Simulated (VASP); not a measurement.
Here is the system:

```yaml
crystal:
  lattice:
    - [3.66918, 0.00000, 0.00000]
    - [0.00000, 3.66918, 0.00000]
    - [0.00000, 0.00000, 3.66918]
  atoms:
    - { symbol: Al, position: [0.00000, 0.00000, 0.00000] }
    - { symbol: Ni, position: [0.00000, 0.50000, 0.50000], spin: 0.3 }
    - { symbol: Ni, position: [0.50000, 0.00000, 0.50000], spin: 0.3 }
    - { symbol: Ni, position: [0.50000, 0.50000, 0.00000], spin: 0.3 }
```

The numbers are results of RPBE GGA, VASP's PBE PAW potentials (set 64) (plane waves; VASP), not measurements. Run with 520 eV cut-off, 9×9×9 Γ-centred mesh, first-order Methfessel-Paxton smearing of 0.10 eV, potentials Al Ni.

Question: The job: Ni3Al (L1_2), 4 atoms, RPBE, static run, 520 eV, 9×9×9 Γ-centred mesh. Roughly how much core time does it take on a busy server core?

Answer: About 40 core-seconds (one run on a shared machine, a rough figure). It had 35 irreducible k-points, 20 bands, up to 1357 plane waves and 18 electronic steps.

The compound is Ni3Al in the L1_2 structure. This cell is one point of a volume scan, at 1.06 of the reference volume.
